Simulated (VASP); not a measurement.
# Al2BiAs (I-42d) in VASP: a series of runs, part 2 of 2

VASP 6.6.1.

### Step 3. Single point, PBE (29.57 Å³/atom)

This run uses another cell than the first one, of 29.57 Å³/atom.

INCAR reads:

```
SYSTEM = Al2BiAs
PREC = Accurate
ENCUT = 520
EDIFF = 1E-6
ISMEAR = 0
SIGMA = 0.01
LREAL = .False.
LASPH = .True.
NELM = 80
ALGO = Normal
ISIF = 2
LWAVE = .False.
LCHARG = .True.
GGA = PE
LELF = .True.
LVHAR = .True.
NBANDS = 36
```

KPOINTS reads:

```
regular mesh
0
Gamma
  6 6 6
  0 0 0
```

POSCAR reads:

```
Al2BiAs
1.0
   -3.1007734656      3.1007734656      6.1501224861
    3.1007734656     -3.1007734656      6.1501224861
    3.1007734656      3.1007734656     -6.1501224861
As Al Bi
2 4 2
Direct
    0.0000000000      0.0000000000      0.0000000000
    0.2500000000      0.7500000000      0.5000000000
    0.6250000000      0.6604459024      0.5354459024
    0.9104459024      0.3750000000      0.0354459024
    0.1250000000      0.0895540976      0.4645540976
    0.3395540976      0.8750000000     -0.0354459024
    0.5000000000      0.5000000000      0.0000000000
    0.7500000000      0.2500000000      0.5000000000
```

Potentials or basis: VASP PAW PBE potentials, release 64 (As, Al, Bi_d).

Run with:

```
cat potpaw_PBE.64/As/POTCAR potpaw_PBE.64/Al/POTCAR potpaw_PBE.64/Bi_d/POTCAR > POTCAR
mpirun -np 1 vasp_std > vasp.out
```

OUTCAR:

```text
SYSTEM = Al2BiAs
   PREC = Accurate
   ENCUT = 520
   EDIFF = 1E-6
   ISMEAR = 0
   LREAL = .False.
   LASPH = .True.
   NELM = 80
   ISIF = 2
   GGA = PE

 ion  position               nearest neighbor table
   1  0.000  0.000  0.000-   5 2.56   4 2.56   3 2.56   6 2.56
   2  0.250  0.750  0.500-   6 2.56   4 2.56   5 2.56   3 2.56
   3  0.625  0.660  0.535-   1 2.56   2 2.56   8 2.81   7 2.81
   4  0.910  0.375  0.035-   1 2.56   2 2.56   7 2.81   8 2.81
   5  0.125  0.090  0.465-   1 2.56   2 2.56   7 2.81   8 2.81
   6  0.340  0.875  0.965-   2 2.56   1 2.56   8 2.81   7 2.81
   7  0.500  0.500  0.000-   5 2.81   4 2.81   6 2.81   3 2.81
   8  0.750  0.250  0.500-   6 2.81   3 2.81   5 2.81   4 2.81

  LATTYP: Found a body centered tetragonal cell.
 ALAT       =     6.2015469312
 C/A-ratio  =     1.9834156072

  Lattice vectors:

 A1 = (  -3.1007734656,   3.1007734656,   6.1501224861)
 A2 = (   3.1007734656,  -3.1007734656,   6.1501224861)
 A3 = (   3.1007734656,   3.1007734656,  -6.1501224861)

Analysis of symmetry for initial positions (statically):
=====================================================================
 Subroutine PRICEL returns:
 Original cell was already a primitive cell.

 Routine SETGRP: Setting up the symmetry group for a
 body centered tetragonal supercell.

 Subroutine GETGRP returns: Found  8 space group operations
 (whereof  4 operations were pure point group operations)
 out of a pool of 16 trial point group operations.

The static configuration has the point symmetry S_4 .
 The point group associated with its full space group is D_2d.

Analysis of symmetry for dynamics (positions and initial velocities):
=====================================================================
 Subroutine PRICEL returns:
 Original cell was already a primitive cell.

 Routine SETGRP: Setting up the symmetry group for a
 body centered tetragonal supercell.

[... 140 lines left out ...]
  Thomas-Fermi vector in A             =   2.119554
   LORBIT       =      0    0 simple, 1 ext, 2 COOP (PROOUT), +10 PAW based schemes
   GGA     = PE    functional components
   LHFCALC =     F    Hartree Fock is set to
   AEXX    =    0.0000 exact exchange contribution
   IVDW    =     0    specifies the selected vdW correction
   LEPSILON=     F    determine dielectric tensor
   LRPA    =     F    only Hartree local field effects (RPA)
 non-spin polarized calculation
 Gauss-broadening in eV      SIGMA  =   0.01
  energy-cutoff  :      520.00
  volume of cell :      236.53
 maximum number of plane-waves:      6403
   NGX = 29   NGY = 29   NGZ = 29

 number of electron      51.9999994 magnetization

 Free energy of the ion-electron system (eV)
  ---------------------------------------------------
  ext. energy  EPLUGINS =         0.00000000
  ---------------------------------------------------
  free energy    TOTEN  =       -33.43456680 eV

  energy without entropy =      -33.43456622  energy(sigma->0) =      -33.43456651

 E-fermi :   3.7573     XC(G=0):  -8.5205

 val. band max:        3.7361381700   @ k =   0.0000   0.0000   0.0000
 cond. band min:       3.7785517979   @ k =   0.0000   0.0000   0.0000
 fundamental gap:      0.0424136279
 Fermi energy:         3.7573449849

 k-point     1 :       0.0000    0.0000    0.0000
  band No.  band energies     occupation
      1     -18.1241      2.00000
      2     -18.1191      2.00000
      3     -18.1183      2.00000
      4     -18.1183      2.00000
      5     -18.1072      2.00000
      6     -18.1072      2.00000
[... 925 lines left out ...]
     35       7.6169      0.00000
     36       8.1217      0.00000

 [... further k-points ...]

------------------------ aborting loop because EDIFF is reached ----------------------------------------

  FORCE on cell =-STRESS in cart. coord.  units (eV):
  Direction    XX          YY          ZZ          XY          YZ          ZX
  --------------------------------------------------------------------------------------
  -------------------------------------------------------------------------------------
  Total       -3.8530691     -3.8530691     -3.8398392      0.0000000     -0.0000000      0.0000000
  in kB      -26.0995817    -26.0995817    -26.0099659      0.0000000     -0.0000000      0.0000000
  external PRESSURE =     -26.0697098 kB  Pullay stress =       0.0000000 kB

 VOLUME and BASIS-vectors are now :
 -----------------------------------------------------------------------------
  energy-cutoff  :      520.00
  volume of cell :      236.53
      direct lattice vectors                 reciprocal lattice vectors
    -3.100773466  3.100773466  6.150122486     0.000000000  0.161250090  0.081299194
     3.100773466 -3.100773466  6.150122486     0.161250090  0.000000000  0.081299194
     3.100773466  3.100773466 -6.150122486     0.161250090  0.161250090  0.000000000

 POSITION                                       TOTAL-FORCE (eV/Angst)
 -----------------------------------------------------------------------------------
      0.00000      0.00000      0.00000        -0.000000      0.000000      0.000000
      3.10077     -0.00000      3.07506        -0.000000      0.000000     -0.000000
      1.77021      1.55039      4.61259        -0.023622      0.000000     -0.000000
     -1.55039      1.77021      7.68765        -0.000000     -0.023622     -0.000000
      1.33057      1.55039     -1.53753         0.023622      0.000000      0.000000
      4.65116      1.33057      1.53753        -0.000000      0.023622      0.000000
      0.00000      0.00000      6.15012        -0.000000      0.000000      0.000000
     -0.00000      3.10077      3.07506        -0.000000      0.000000     -0.000000
 -----------------------------------------------------------------------------------
    total drift:                               -0.000000     -0.000000     -0.000001

  FREE ENERGIE OF THE ION-ELECTRON SYSTEM (eV)
  ---------------------------------------------------
  free  energy   TOTEN  =       -33.4345668049 eV

  energy  without entropy=      -33.4345662230  energy(sigma->0) =      -33.43456651
```

OSZICAR:

```text
N       E                     dE             d eps       ncg     rms          rms(c)
DAV:   1     0.386729463863E+03    0.38673E+03   -0.22739E+04  2160   0.131E+03
DAV:   2     0.731825930508E+01   -0.37941E+03   -0.36657E+03  2324   0.320E+02
DAV:   3    -0.323375918846E+02   -0.39656E+02   -0.38977E+02  2720   0.118E+02
DAV:   4    -0.338923749202E+02   -0.15548E+01   -0.15508E+01  2628   0.257E+01
DAV:   5    -0.339513742693E+02   -0.58999E-01   -0.58988E-01  3196   0.480E+00    0.501E+00
DAV:   6    -0.334930670010E+02    0.45831E+00   -0.66628E-01  2604   0.295E+00    0.284E+00
DAV:   7    -0.334343714847E+02    0.58696E-01   -0.51561E-01  2560   0.262E+00    0.966E-01
DAV:   8    -0.334335720545E+02    0.79943E-03   -0.62699E-02  2700   0.121E+00    0.227E-01
DAV:   9    -0.334339597380E+02   -0.38768E-03   -0.12708E-02  2420   0.507E-01    0.116E-01
DAV:  10    -0.334343515201E+02   -0.39178E-03   -0.19426E-03  2836   0.154E-01    0.801E-02
DAV:  11    -0.334345256620E+02   -0.17414E-03   -0.38934E-04  2364   0.101E-01    0.281E-02
DAV:  12    -0.334345647420E+02   -0.39080E-04   -0.12758E-04  2352   0.410E-02    0.122E-02
DAV:  13    -0.334345663074E+02   -0.15654E-05   -0.24426E-05  2180   0.253E-02    0.469E-03
DAV:  14    -0.334345668049E+02   -0.49751E-06   -0.33434E-06  2388   0.879E-03
   1 F= -.33434567E+02 E0= -.33434567E+02  d E =-.581907E-06
```

It took 8.4 min on 1 thread of Oxide Virtual Turin-like, shared host; peak memory 0.53 GiB.

What came out:

```yaml
Free_energy: -33.4346 eV
Pressure: -2.6 GPa
Largest_force: 0.024 eV/Å
Band_gap_on_the_k_mesh: 0.04 eV
```

Forces on the atoms (eV/Å):
```
As   0.000  0.000  0.000
As   0.000  0.000  0.000
Al  -0.024  0.000  0.000
Al   0.000 -0.024  0.000
Al   0.024  0.000  0.000
Al   0.000  0.024  0.000
Bi   0.000  0.000  0.000
Bi   0.000  0.000  0.000
```

Levels at points of the mesh, in eV from the valence-band top:
```csv
k point,band 24,band 25,band 26,band 27,band 28,band 29
"(0.00, 0.00, 0.00)",-0.12,-0.12,0.00,0.04,1.13,1.62
"(0.50, 0.00, 0.00)",-1.48,-1.29,-0.54,2.60,2.63,2.69
"(0.50, 0.50, 0.00)",-0.89,-0.54,-0.54,0.88,0.88,2.36
"(0.50, 0.50, 0.50)",-1.35,-1.06,-1.06,1.15,1.15,1.71
```

Caveat: spin-orbit coupling is left out, which moves the levels of the heavy elements.

### Step 4. Single point, r2SCAN (25.48 Å³/atom)

This run uses another cell than the first one, of 25.48 Å³/atom.

POSCAR reads:

```
Al2BiAs
1.0
   -2.9501854621      2.9501854621      5.8548289992
    2.9501854621     -2.9501854621      5.8548289992
    2.9501854621      2.9501854621     -5.8548289992
As Al Bi
2 4 2
Direct
    0.0000000000      0.0000000000      0.0000000000
    0.2500000000      0.7500000000      0.5000000000
    0.6250000000      0.6600965174      0.5350965174
    0.9100965174      0.3750000000      0.0350965174
    0.1250000000      0.0899034826      0.4649034826
    0.3399034826      0.8750000000     -0.0350965174
    0.5000000000      0.5000000000      0.0000000000
    0.7500000000      0.2500000000      0.5000000000
```

INCAR.step1 reads:

```
PREC = Accurate
ENCUT = 520
ISMEAR = 0
SIGMA = 0.01
LREAL = False
LASPH = True
NELM = 80
NBANDS = 36
GGA = PE
ALGO = Normal
EDIFF = 1E-4
LWAVE = True
LCHARG = False
```

INCAR.step2 reads:

```
PREC = Accurate
ENCUT = 520
EDIFF = 1E-7
ISMEAR = 0
SIGMA = 0.01
LREAL = False
LASPH = True
NELM = 80
ALGO = Normal
ISIF = 2
LWAVE = False
LCHARG = True
METAGGA = R2SCAN
LMIXTAU = True
LELF = True
LVHAR = True
NBANDS = 36
ISTART = 1
```

KPOINTS reads:

```
Automatic mesh
0
Gamma
  6 6 6
```

Run with:

```
cat potpaw_PBE.64/As/POTCAR potpaw_PBE.64/Al/POTCAR potpaw_PBE.64/Bi_d/POTCAR > POTCAR
cp INCAR.step1 INCAR
mpirun -np 1 vasp_std > vasp.out
cp INCAR.step2 INCAR
mpirun -np 1 vasp_std > vasp.out
```

Wall time 38 min (1 thread of Oxide Virtual Turin-like, shared host); peak memory 0.51 GiB.

Results (log left out):

```
Free energy            : -175.4655 eV
Pressure               : 4.0 GPa
Band gap on the k mesh : 1.23 eV
```

Forces in eV/Å, atoms in the order of the input:
```
As   0.000  0.000  0.000
As   0.000  0.000  0.000
Al   0.002  0.000  0.000
Al   0.000  0.002  0.000
Al  -0.002  0.000  0.000
Al   0.000 -0.002  0.000
Bi   0.000  0.000  0.000
Bi   0.000  0.000  0.000
```

Levels at points of the mesh, in eV from the valence-band top:
```
           k point  band 24  band 25  band 26  band 27  band 28  band 29
(0.00, 0.00, 0.00)    -0.12    -0.12     0.00     1.23     1.63     1.98
(0.50, 0.00, 0.00)    -1.80    -1.56    -0.63     3.12     3.25     3.40
(0.50, 0.50, 0.00)    -1.04    -0.61    -0.61     1.77     1.77     3.06
(0.50, 0.50, 0.50)    -1.63    -1.30    -1.30     1.26     1.26     2.09
```

Caveat: the cell stands under pressure; the PAW data sets were made with another functional, which shifts forces and pressure a little; spin-orbit coupling is left out, which moves the levels of the heavy elements. A k mesh can miss the band edges.

### Step 5. Overview

| level | cell | gap on the mesh (eV) | pressure (GPa) | largest force (eV/Å) |
| --- | --- | --- | --- | --- |
| PBE | a = 7.481 Å, angles 131.5, 131.5, 71.0°, 8 atoms, atomic positions A | 0.23 | -1.4 | 0.02 |
| PBE | a = 7.553 Å, angles 131.5, 131.5, 71.0°, 8 atoms, atomic positions A | 0.04 | -2.6 | 0.02 |
| r2SCAN | a = 7.189 Å, angles 131.5, 131.5, 70.9°, 8 atoms, atomic positions B | 1.23 | 4.0 | - |

Alike in all rows: task single point; potentials or basis VASP PAW PBE potentials, release 64 (As, Al, Bi_d); no spin polarisation; k mesh 6 × 6 × 6; cutoff (eV) 520; smearing gaussian 0.01 eV.

Caveats: spin-orbit coupling is left out, which moves the levels of the heavy elements; the cell stands under pressure (at least some runs); the PAW data sets were made with another functional, which shifts forces and pressure a little (at least some runs).

Absolute energies hang on the potentials; compare differences alone.
